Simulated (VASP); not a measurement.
## GaBAs2 (ordered alloy on zincblende lattice): gaps by functional in VASP

```xyz
4
Lattice="1.8475 1.0667 6.1299 -1.8475 1.0667 6.1299 0.0000 -2.1334 6.1299" Properties=species:S:1:pos:R:3 pbc="T T T"
B     1.8475    1.0667    6.0952
Ga    0.0000    0.0000    9.1820
As    0.0000    0.0000    6.7468
As    0.0000    0.0000   16.2879
```

All runs share this cell. Band v is the last that the valence electrons fill when counted band by band, and c is the next. A negative gap between them is a band overlap, as in a metal.

```json
{"level": "PBE", "gap (eV)": "0.35", "least direct gap (eV)": "0.35", "pressure (GPa)": "2.8"}
{"level": "LDA", "gap (eV)": "0.34", "least direct gap (eV)": "0.36", "pressure (GPa)": "-2.9"}
{"level": "PBEsol", "gap (eV)": "0.35", "least direct gap (eV)": "0.35", "pressure (GPa)": "-0.5"}
```

Timing: 3 timed runs behind this (inputs of 4 atoms) needed 2.9 to 3.7 min of wall time each, on one MPI rank of Intel Xeon Platinum 8488C. The hosts were shared with other jobs.
